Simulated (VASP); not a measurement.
**HfAs2S2 (an interface model): single point with revPBE+D3(BJ)**

Crystal: HfAs2S2 (an interface model).

```
S Hf As
1.0
     3.58700    0.00000    0.00000
    -1.79350    3.10644    0.00000
     0.00000    0.00000   22.48000
S Hf As
2 1 2
Direct
  0.33333 0.66667 0.34047
  0.66667 0.33333 0.47158
  0.00000 0.00000 0.40589
  0.33333 0.66667 0.59193
  0.00000 0.00000 0.65365
```

The cell was built by a generator and needn't be a form met in nature.

```json
{"Program": "VASP 6.6.1", "Task": "single point", "Functional": "revPBE", "Dispersion": "D3(BJ)", "Potentials or basis": "VASP PAW PBE potentials, release 64 (S, Hf_pv, As)", "Cutoff": "520 eV", "k mesh": "12 × 12 × 1", "Occupations": "gaussian, width 0.04 eV", "Spin": "no spin polarisation", "Dipole correction": "yes", "Further INCAR settings": "ALGO = Normal; EDIFF = 1e-06; NBANDS = 24"}
```

```
Largest force              : 0.084 eV/Å
Band gap on the k mesh     : 0.16 eV, indirect (least direct gap 0.99 eV)
Dispersion energy per atom : -0.572 eV
```

Forces in eV/Å, atoms in the order of the input:
```
S    0.000  0.000  0.071
S    0.000  0.000 -0.069
Hf   0.000  0.000 -0.003
As   0.000  0.000 -0.084
As   0.000  0.000  0.084
```

Levels at points of the mesh, in eV from the valence-band top:
```tsv
k point	band 13	band 14	band 15	band 16	band 17	band 18	band 19	band 20
(0.00, 0.00, 0.00)	-1.02	-0.09	-0.09	-0.04	1.15	1.15	1.75	2.28
(0.50, 0.00, 0.00)	-2.64	-2.15	-1.90	-1.36	0.16	2.05	3.01	3.35
```

It took 2.1 min on 1 thread of Intel(R) Xeon(R) Platinum 8488C (Sapphire Rapids), on a shared host, peak memory 0.41 GiB.

Caveat: the PAW data sets were made with another functional, which shifts forces and pressure a little; spin-orbit coupling is left out, which moves the levels of the heavy elements. Expect the measured gap to be larger: semilocal functionals such as revPBE lack the derivative discontinuity.
